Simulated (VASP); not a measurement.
TiO₂ (rutile): the PBEsol gap over mesh and path against the volume, with shape and ions relaxed at each volume; PBEsol's own equilibrium is at 10.358 Å³/atom. VASP (PAW), 520 eV cut-off, 6×6×8 Γ-centred mesh, Gaussian smearing of 0.050 eV, potentials Ti_sv O.  Fit the value as a straight line in ln V.

```tsv
V (Å³/atom)	PBEsol gap over mesh and path (eV)
9.425	1.939
9.736	1.889
10.047	1.852
10.358	1.831
10.668	1.826
10.979	1.840
```

**Question.** Fit the rows as the text says and predict the value at 9.115.

**Answer.** The slope against ln V is -0.67 eV, an average over these rows and not the deformation potential at equilibrium, since the gap curves and has its lowest row at 10.668. The line misses the rows by up to 0.027 and gives 1.937 at 9.115. The run gave 1.996, +0.059 from the line, as the straight line misses the curvature that the rows already show.

Left out are failed runs and those whose mesh is unfit for this quantity.

The compound is TiO2 in the rutile structure.
